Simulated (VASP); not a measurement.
# CaTiB3 (Cmmm) in VASP: single point with PBE0

Aim: the single point of CaTiB3 with PBE0.

All numbers are computed with VASP 6.6.1; they aren't measurements. Logs are shortened: lines on timing, memory, paths and dates and some standing lists are left out, and cuts for length are marked.

## 1. The crystal as given

Symmetry: Cmmm, No. 65, orthorhombic system. The conventional cell has a = 5.136 Å, b = 5.198 Å, c = 3.659 Å, α = 90.00°, β = 90.00°, γ = 90.00°. Around Ca (site symmetry mmm) lie 12 B at 2.57 to 2.60 Å. Ti (site symmetry mmm) is surrounded by 6 B at 1.83 Å. Around B (site symmetry mmm) lie 2 Ti at 1.83 Å. B (site symmetry 2/m) has 2 Ti at 1.83 Å as nearest neighbours.

The cell was built by a generator and needn't be a form met in nature.

## 2. Single point, PBE0, collinear spin, typed start

File POSCAR:

```
CaTiB3
1.0
    2.5682210900      2.5992216900      0.0000000000
    2.5682210900     -2.5992216900      0.0000000000
    0.0000000000      0.0000000000     -3.6590611500
Ca Ti B
1 1 3
Direct
    0.5000000000      0.5000000000      0.0000000000
    0.0000000000      0.0000000000      0.5000000000
    0.0000000000      0.0000000000      0.0000000000
    0.5000000000      0.0000000000      0.5000000000
    0.0000000000      0.5000000000      0.5000000000
```

File INCAR.step1:

```
PREC     = Accurate       # precision mode
ENCUT    = 520            # plane-wave cutoff, eV
EDIFF    = 1E-5           # SCF threshold, eV
ISMEAR   = -1             # smearing method
SIGMA    = 0.025          # smearing width, eV
LREAL    = False          # projectors in reciprocal space
LASPH    = True           # aspherical terms in the spheres
NELM     = 150            # most SCF steps
ALGO     = Normal         # electronic algorithm
ISIF     = 2              # what is computed and relaxed
LWAVE    = True           # write WAVECAR
LCHARG   = False          # write CHGCAR
ISPIN    = 2              # spin polarisation
MAGMOM   = 0 1 0 0 0      # initial moments
LORBIT   = 11             # projections on sites
LMAXMIX  = 4              # l up to which the mixer works
NBANDS   = 28             # bands
GGA      = PE             # functional
```

File INCAR.step2:

```
PREC     = Accurate       # precision mode
ENCUT    = 520            # plane-wave cutoff, eV
EDIFF    = 1E-7           # SCF threshold, eV
ISMEAR   = -1             # smearing method
SIGMA    = 0.025          # smearing width, eV
LREAL    = False          # projectors in reciprocal space
LASPH    = True           # aspherical terms in the spheres
NELM     = 150            # most SCF steps
ALGO     = Normal         # electronic algorithm
ISIF     = 2              # what is computed and relaxed
LWAVE    = False          # write WAVECAR
LCHARG   = False          # write CHGCAR
ISPIN    = 2              # spin polarisation
MAGMOM   = 0 1 0 0 0      # initial moments
LORBIT   = 11             # projections on sites
LMAXMIX  = 4              # l up to which the mixer works
GGA      = PE             # functional
LHFCALC  = True           # exact exchange
AEXX     = 0.25           # exact-exchange fraction
PRECFOCK = Fast         
HFRCUT   = -1           
NBANDS   = 28             # bands
ISTART   = 1
```

File KPOINTS:

```
Automatic mesh
0
Gamma
  3 3 3
```

Potentials or basis: VASP PAW PBE potentials, release 64 (Ca_sv, Ti_sv, B).

Command:

```
$ cat potpaw_PBE.64/Ca_sv/POTCAR potpaw_PBE.64/Ti_sv/POTCAR potpaw_PBE.64/B/POTCAR > POTCAR
$ cp INCAR.step1 INCAR
$ mpirun -np 1 vasp_std > vasp.out
$ cp INCAR.step2 INCAR
$ mpirun -np 1 vasp_std > vasp.out
```

OUTCAR:

```text
PREC = Accurate
   ENCUT = 520
   EDIFF = 1E-7
   ISMEAR = -1
   LREAL = False
   LASPH = True
   NELM = 150
   ISIF = 2
   ISPIN = 2
   LORBIT = 11
   GGA = PE
   LHFCALC = True
   AEXX = 0.25
   PRECFOCK = Fast
   ISTART = 1

 ion  position               nearest neighbor table
   1  0.500  0.500  0.000-   3 2.57   3 2.57   5 2.59   4 2.59   5 2.59   4 2.59   4 2.59   5 2.59
                             5 2.59   4 2.59   3 2.60   3 2.60
   2  0.000  0.000  0.500-   4 1.83   5 1.83   5 1.83   4 1.83   3 1.83   3 1.83
   3  0.000  0.000  0.000-   2 1.83   2 1.83   1 2.57   1 2.57   1 2.60   1 2.60
   4  0.500  0.000  0.500-   2 1.83   2 1.83   1 2.59   1 2.59   1 2.59   1 2.59
   5  0.000  0.500  0.500-   2 1.83   2 1.83   1 2.59   1 2.59   1 2.59   1 2.59

  LATTYP: Found a base centered orthorhombic cell.
 ALAT       =     5.1364421800
 B/A-ratio  =     1.0120708455
 C/A-ratio  =     0.7123726933

  Lattice vectors:

 A1 = (   2.5682210900,   2.5992216900,   0.0000000000)
 A2 = (   2.5682210900,  -2.5992216900,   0.0000000000)
 A3 = (   0.0000000000,   0.0000000000,  -3.6590611500)

Analysis of symmetry for initial positions (statically):
=====================================================================
 Subroutine PRICEL returns:
 Original cell was already a primitive cell.

 Routine SETGRP: Setting up the symmetry group for a
 base centered orthorhombic supercell.

 Subroutine GETGRP returns: Found  8 space group operations
 (whereof  8 operations were pure point group operations)
 out of a pool of  8 trial point group operations.

The static configuration has the point symmetry D_2h.

Analysis of symmetry for dynamics (positions and initial velocities):
=====================================================================
 Subroutine PRICEL returns:
 Original cell was already a primitive cell.

 Routine SETGRP: Setting up the symmetry group for a
 base centered orthorhombic supercell.

 Subroutine GETGRP returns: Found  8 space group operations
 (whereof  8 operations were pure point group operations)
 out of a pool of  8 trial point group operations.

The dynamic configuration has the point symmetry D_2h.

Analysis of structural, dynamic, and magnetic symmetry:
=====================================================================
 Subroutine PRICEL returns:
 Original cell was already a primitive cell.

 Routine SETGRP: Setting up the symmetry group for a
 base centered orthorhombic supercell.

 Subroutine GETGRP returns: Found  8 space group operations
[... 130 lines left out ...]
   LRPA    =     F    only Hartree local field effects (RPA)
 spin polarized calculation
  energy-cutoff  :      520.00
  volume of cell :       48.85
 maximum number of plane-waves:      1349
  NGX = 16; NGY = 16; NGZ = 16

 number of electron      30.9999999 magnetization       0.0370163

 Free energy of the ion-electron system (eV)
  ---------------------------------------------------
  ext. energy  EPLUGINS =         0.00000000
  ---------------------------------------------------
  free energy    TOTEN  =       -26.41395530 eV

  energy without entropy =      -26.41267169  energy(sigma->0) =      -26.41331349

 E-fermi :   6.6324     XC(G=0):  -9.5341

 val. band max:        5.8100464852   @ k =   0.0000   0.0000   0.0000
 cond. band min:       6.6323766763   @ k =   0.0000   0.0000   0.3333
 fundamental gap:      0.8223301911
 Fermi energy:         6.6323766638

 spin component 1

 k-point     1 :       0.0000    0.0000    0.0000
  band No.  band energies     occupation
      1     -51.4766      1.00000
      2     -35.0684      1.00000
      3     -26.7333      1.00000
      4     -26.7195      1.00000
      5     -26.7186      1.00000
      6     -14.7753      1.00000
[... 229 lines left out ...]
     26      17.1695      0.00000
     27      18.9792      0.00000
 Fermi energy:         6.6323766638

 spin component 2

 k-point     1 :       0.0000    0.0000    0.0000
  band No.  band energies     occupation
      1     -51.4712      1.00000
      2     -35.0658      1.00000
      3     -26.7211      1.00000
      4     -26.7204      1.00000
      5     -26.7114      1.00000
      6     -14.7755      1.00000
[... 229 lines left out ...]
     26      17.1715      0.00000
     27      18.9864      0.00000
 [bands above 27 left out]

------------------------ aborting loop because EDIFF is reached ----------------------------------------

  FORCE on cell =-STRESS in cart. coord.  units (eV):
  Direction    XX          YY          ZZ          XY          YZ          ZX
  --------------------------------------------------------------------------------------
  -------------------------------------------------------------------------------------
  Total       23.3191852     23.1485480     22.7463089     -0.0000000      0.0000000      0.0000000
  in kB      764.8011992    759.2047966    746.0125303     -0.0000000      0.0000000      0.0000000
  external PRESSURE =     756.6728420 kB  Pullay stress =       0.0000000 kB

 VOLUME and BASIS-vectors are now :
 -----------------------------------------------------------------------------
  energy-cutoff  :      520.00
  volume of cell :       48.85
      direct lattice vectors                 reciprocal lattice vectors
     2.568221090  2.599221690  0.000000000     0.194687288  0.192365277  0.000000000
     2.568221090 -2.599221690  0.000000000     0.194687288 -0.192365277  0.000000000
     0.000000000  0.000000000 -3.659061150     0.000000000  0.000000000 -0.273294148

 POSITION                                       TOTAL-FORCE (eV/Angst)
 -----------------------------------------------------------------------------------
      2.56822      0.00000      0.00000         0.000000     -0.000000      0.000000
      0.00000      0.00000     -1.82953         0.000000     -0.000000      0.000000
      0.00000      0.00000      0.00000         0.000000      0.000000      0.000000
      1.28411      1.29961     -1.82953         0.000000      0.000000      0.000000
      1.28411     -1.29961     -1.82953         0.000000      0.000000      0.000000
 -----------------------------------------------------------------------------------
    total drift:                               -0.000000     -0.000000      0.000000

  FREE ENERGIE OF THE ION-ELECTRON SYSTEM (eV)
  ---------------------------------------------------
  free  energy   TOTEN  =       -26.4139552963 eV

  energy  without entropy=      -26.4126716859  energy(sigma->0) =      -26.41331349

 total charge

# of ion       s       p       d       tot
------------------------------------------
    1        2.055   5.937   0.428   8.419
    2        2.359   6.395   3.267  12.021
    3        0.841   1.073   0.000   1.914
    4        0.841   1.075   0.000   1.915
    5        0.841   1.075   0.000   1.915
--------------------------------------------------
tot          6.936  15.555   3.695  26.185

 magnetization (x)

# of ion       s       p       d       tot
------------------------------------------
    1       -0.000  -0.000   0.004   0.004
    2       -0.000   0.002   0.005   0.006
    3       -0.000   0.001   0.000   0.001
    4        0.000   0.006   0.000   0.006
    5        0.000   0.006   0.000   0.006
--------------------------------------------------
tot          0.000   0.014   0.008   0.022
```

OUTCAR.step1:

```text
PREC = Accurate
   ENCUT = 520
   EDIFF = 1E-5
   ISMEAR = -1
   LREAL = False
   LASPH = True
   NELM = 150
[... 736 lines left out ...]
    2        2.359   6.375   3.287  12.021
    3        0.835   1.082   0.000   1.917
    4        0.835   1.084   0.000   1.919
    5        0.835   1.084   0.000   1.919
--------------------------------------------------
tot          6.921  15.553   3.744  26.218

 magnetization (x)

# of ion       s       p       d       tot
------------------------------------------
    1        0.000   0.000   0.000   0.000
    2       -0.000   0.000  -0.000  -0.000
    3        0.000   0.000   0.000   0.000
    4        0.000   0.000   0.000   0.000
    5        0.000   0.000   0.000   0.000
--------------------------------------------------
tot         -0.000   0.000  -0.000  -0.000
```

Run time: 7.5 min. Hardware: 1 thread of Intel Xeon Platinum 8488C (Sapphire Rapids), shared host; peak memory 0.19 GiB.

What came out:

| Quantity | Value |
| --- | --- |
| Free energy | -26.4140 eV |
| Pressure | 75.7 GPa |
| Band gap on the k mesh | none (metal or under the smearing width) |
| Net moment | 0.04 μB per cell |
| Valence electrons inside the program's atomic spheres | Ca 8.42; Ti 12.02; B 1.91, 1.92 |

Caveat: the k mesh is coarse (spacing up to 0.57 Å⁻¹), so the values aren't converged, least of all with exact exchange; the pressure on the cell as given is tens of GPa; the PAW data sets were made with another functional, which shifts forces and pressure a little.
